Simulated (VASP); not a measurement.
# Sb2Ru in VASP: single point with r2SCAN

Aim: the single point of Sb2Ru with r2SCAN.

Everything below comes from runs of VASP 6.6.1. Logs are shortened: lines on timing, memory, paths and dates and some standing lists are left out, and cuts for length are marked.

## Step 1: The cell of the first run

The typed cell holds 6 atoms: a = 6.411 Å, b = 4.600 Å, c = 4.410 Å, α = 90.00°, β = 90.00°, γ = 90.00°.

## Step 2: Single point, r2SCAN

Input file POSCAR:

```
Sb2Ru
1.0
    6.4111239199      0.0000000000      0.0000000000
    0.0000000000      4.5997279211      0.0000000000
    0.0000000000      0.0000000000      4.4104024033
Sb Ru
4 2
Direct
   -0.0050068013      0.2500000000      0.7499955836
    0.5050068013      0.2500000000      0.7499955836
    0.4949931987      0.7500000000      0.2500044164
    1.0050068013      0.7500000000      0.2500044164
    0.2500000000      0.2500000000      0.2500170169
    0.7500000000      0.7500000000      0.7499829831
```

Input file INCAR.step1:

```
SYSTEM = Sb2Ru
PREC = Accurate
ENCUT = 520
ISMEAR = -1
SIGMA = 0.1
LREAL = .FALSE.
LASPH = .TRUE.
NELM = 60
NBANDS = 33
GGA = PE
ALGO = Normal
EDIFF = 1E-4
LWAVE = .TRUE.
LCHARG = .FALSE.
```

Input file INCAR.step2:

```
SYSTEM = Sb2Ru
PREC = Accurate
ENCUT = 520
EDIFF = 1E-7
ISMEAR = -1
SIGMA = 0.1
LREAL = .FALSE.
LASPH = .TRUE.
NELM = 60
ALGO = Normal
ISIF = 2
LWAVE = .FALSE.
LCHARG = .FALSE.
METAGGA = R2SCAN
LMIXTAU = .TRUE.
NBANDS = 33
ISTART = 1
```

Input file KPOINTS:

```
regular mesh
0
G
  5 7 5
  0 0 0
```

Potentials or basis: VASP PAW PBE potentials, release 64 (Sb, Ru_pv).

The run is started by

```bash
$ cat potpaw_PBE.64/Sb/POTCAR potpaw_PBE.64/Ru_pv/POTCAR > POTCAR
$ cp INCAR.step1 INCAR
$ mpirun -np 1 vasp_std > vasp.out
$ cp INCAR.step2 INCAR
$ mpirun -np 1 vasp_std > vasp.out
```

OUTCAR:

```text
SYSTEM = Sb2Ru
   PREC = Accurate
   ENCUT = 520
   EDIFF = 1E-7
   ISMEAR = -1
   LREAL = .FALSE.
   LASPH = .TRUE.
   NELM = 60
   ISIF = 2
   METAGGA = R2SCAN
   ISTART = 1

 ion  position               nearest neighbor table
   1  0.995  0.250  0.750-   5 2.75   5 2.75   6 2.79   6 2.79   2 3.14   4 3.19   4 3.19   4 3.19
                             4 3.19   2 3.27
   2  0.505  0.250  0.750-   5 2.75   5 2.75   6 2.79   6 2.79   1 3.14   3 3.19   3 3.19   3 3.19
                             3 3.19   1 3.27
   3  0.495  0.750  0.250-   6 2.75   6 2.75   5 2.79   5 2.79   4 3.14   2 3.19   2 3.19   2 3.19
                             2 3.19   4 3.27
   4  0.005  0.750  0.250-   6 2.75   6 2.75   5 2.79   5 2.79   3 3.14   1 3.19   1 3.19   1 3.19
                             1 3.19   3 3.27
   5  0.250  0.250  0.250-   1 2.75   2 2.75   1 2.75   2 2.75   3 2.79   4 2.79   3 2.79   4 2.79

   6  0.750  0.750  0.750-   3 2.75   4 2.75   3 2.75   4 2.75   1 2.79   2 2.79   1 2.79   2 2.79

  LATTYP: Found a simple orthorhombic cell.
 ALAT       =     4.4104024033
 B/A-ratio  =     1.0429270394
 C/A-ratio  =     1.4536369550

  Lattice vectors:

 A1 = (   0.0000000000,   0.0000000000,  -4.4104024033)
 A2 = (   0.0000000000,   4.5997279211,   0.0000000000)
 A3 = (   6.4111239199,   0.0000000000,   0.0000000000)

Analysis of symmetry for initial positions (statically):
=====================================================================
 Subroutine PRICEL returns:
 Original cell was already a primitive cell.

 Routine SETGRP: Setting up the symmetry group for a
 simple orthorhombic supercell.

 Subroutine GETGRP returns: Found  8 space group operations
 (whereof  2 operations were pure point group operations)
 out of a pool of  8 trial point group operations.

The static configuration has the point symmetry S_2 .
 The point group associated with its full space group is D_2h.

Analysis of symmetry for dynamics (positions and initial velocities):
=====================================================================
 Subroutine PRICEL returns:
 Original cell was already a primitive cell.

 Routine SETGRP: Setting up the symmetry group for a
 simple orthorhombic supercell.

 Subroutine GETGRP returns: Found  8 space group operations
 (whereof  2 operations were pure point group operations)
 out of a pool of  8 trial point group operations.

The dynamic configuration has the point symmetry S_2 .
 The point group associated with its full space group is D_2h.

 Subroutine INISYM returns: Found  8 space group operations
 (whereof  2 operations are pure point group operations),
[... 108 lines left out ...]
   IBRION =     -1    ionic relax: 0-MD 1-quasi-New 2-CG
   NFREE  =      0    steps in history (QN), initial steepest desc. (CG)
   ISIF   =      2    stress and relaxation
   ISYM   =      2    0-nonsym 1-usesym 2-fastsym
   POTIM  = 0.5000    time-step for ionic-motion
   TEBEG  =    0.0;   TEEND  =   0.0 temperature during run
   PSTRESS=    0.0 pullay stress
   NELECT =      48.0000    total number of electrons
   NUPDOWN=      -1.0000    fix difference up-down
   EMIN   =  10.00;   EMAX   =-10.00  energy-range for DOS
   EFERMI =   0.00;   METHOD = LEGACY
   ISMEAR =    -1;   SIGMA  =   0.10  broadening in eV -4-tet -1-fermi 0-gaus
   EFERMI_NEDOS =   21; number of points for ismear=-14 and -15
   IALGO  =     38    algorithm
   IMIX   =      4    mixing-type and parameters
     AMIX     =   0.40;   BMIX     =  1.00
     AMIX_MAG =   1.60;   BMIX_MAG =  1.00
  volume/ion in A,a.u.               =      21.68       146.28
  Fermi-wavevector in a.u.,A,eV,Ry     =   1.174286  2.219078 18.761708  1.378947
  Thomas-Fermi vector in A             =   2.310685
   LORBIT       =      0    0 simple, 1 ext, 2 COOP (PROOUT), +10 PAW based schemes
   METAGGA = R2SCAN    functional components
   LHFCALC =     F    Hartree Fock is set to
   AEXX    =    0.0000 exact exchange contribution
   IVDW    =     0    specifies the selected vdW correction
   LEPSILON=     F    determine dielectric tensor
   LRPA    =     F    only Hartree local field effects (RPA)
 non-spin polarized calculation
  energy-cutoff  :      520.00
  volume of cell :      130.06
 maximum number of plane-waves:      3526
 NGX is ok and might be reduce to    48
   NGX = 23   NGY = 17   NGZ = 17

 number of electron      48.0000000 magnetization

 Free energy of the ion-electron system (eV)
  ---------------------------------------------------
  ext. energy  EPLUGINS =         0.00000000
  ---------------------------------------------------
  free energy    TOTEN  =      -154.19627272 eV

  energy without entropy =     -154.11412587  energy(sigma->0) =     -154.15519929

 E-fermi :   9.5232     XC(G=0): -11.7386

 val. band max:        9.5141134359   @ k =   0.0000   0.2857   0.2000
 cond. band min:       9.5310787671   @ k =   0.2000   0.4286   0.0000
 fundamental gap:      0.0169653312
 Fermi energy:         9.5231546372

 k-point     1 :       0.0000    0.0000    0.0000
  band No.  band energies     occupation
      1     -33.9774      2.00000
      2     -33.9747      2.00000
      3     -33.9736      2.00000
      4     -33.9663      2.00000
      5     -33.9451      2.00000
      6     -33.9425      2.00000
[... 853 lines left out ...]
     32      13.9981      0.00000
     33      15.3032      0.00000

 [... further k-points ...]

------------------------ aborting loop because EDIFF is reached ----------------------------------------

  FORCE on cell =-STRESS in cart. coord.  units (eV):
  Direction    XX          YY          ZZ          XY          YZ          ZX
  --------------------------------------------------------------------------------------
  -------------------------------------------------------------------------------------
  Total       -0.0230742      0.0412591     -0.0302588      0.0000000      0.0000000      0.0000000
  in kB       -0.2842450      0.5082595     -0.3727500      0.0000000      0.0000000      0.0000000
  external PRESSURE =      -0.0495785 kB  Pullay stress =       0.0000000 kB

 VOLUME and BASIS-vectors are now :
 -----------------------------------------------------------------------------
  energy-cutoff  :      520.00
  volume of cell :      130.06
      direct lattice vectors                 reciprocal lattice vectors
     6.411123920  0.000000000  0.000000000     0.155978891  0.000000000  0.000000000
     0.000000000  4.599727921  0.000000000     0.000000000  0.217404163  0.000000000
     0.000000000  0.000000000  4.410402403     0.000000000  0.000000000  0.226736680

 POSITION                                       TOTAL-FORCE (eV/Angst)
 -----------------------------------------------------------------------------------
      6.37902      1.14993      3.30778         0.001857     -0.000000      0.000401
      3.23766      1.14993      3.30778        -0.001857     -0.000000      0.000401
      3.17346      3.44980      1.10262         0.001857     -0.000000     -0.000401
      0.03210      3.44980      1.10262        -0.001857     -0.000000     -0.000401
      1.60278      1.14993      1.10268         0.000000      0.000000     -0.000557
      4.80834      3.44980      3.30773         0.000000      0.000000      0.000557
 -----------------------------------------------------------------------------------
    total drift:                                0.000000      0.000000      0.000000

  FREE ENERGIE OF THE ION-ELECTRON SYSTEM (eV)
  ---------------------------------------------------
  free  energy   TOTEN  =      -154.1962727157 eV

  energy  without entropy=     -154.1141258705  energy(sigma->0) =     -154.15519929
```

Wall time 4.6 min (1 thread of Intel Xeon Platinum 8488C (Sapphire Rapids), shared host); peak memory 0.33 GiB.

Results:

| Quantity | Value |
| --- | --- |
| Free energy | -154.1963 eV |
| Pressure | 0.0 GPa |
| Band gap on the k mesh | zero (bands 24 and 25 overlap by 2.72 eV) |

Stress tensor (GPa, compression positive):
```
-0.03  0.00  0.00
 0.00  0.05  0.00
 0.00  0.00 -0.04
```

Levels at points of the mesh, in eV from the Fermi level:
```
           k point  band 22  band 23  band 24  band 25  band 26  band 27
(0.00, 0.00, 0.00)    -1.46     0.77     2.12     2.24     2.25     2.85
```

Caveat: the PAW data sets were made with another functional, which shifts forces and pressure a little; spin-orbit coupling is left out, which moves the levels of the heavy elements.
